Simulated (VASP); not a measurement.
InAs (zinc blende) as a (001) film, modelled by a strained bulk cell without vacuum. The strain is uniaxial along the in-plane [110] axis, with the other in-plane axis held fixed and the normal axis and ions relaxed with LDA. Gaps from mBJ in VASP (PAW), over mesh and path in the film cell's folded zone.

Unless said otherwise, spin-orbit coupling is left out, though it shifts the bands of the heavy elements here.

| strain (%) | gap (eV) |
|---|---|
| -1 | 0.738 |
| +1 | 0.656 |

Task: Take the line through the two rows and predict the gap at +2 %.

Result: The slope is -0.041 eV per cent, which gives 0.697 + (-0.041)(+2) = 0.62 eV. The run gave 0.60 eV, -0.02 eV from the line.

The line doesn't hold over the whole range: at -2 % the run gave 0.69 eV, less than at -1 %, so the gap falls under strong compression too. Strain along one axis splits the top of the valence band, which is degenerate in the cubic crystal, so a line drawn across zero strain is only a rough guide.

The compound is InAs in the zinc blende structure.
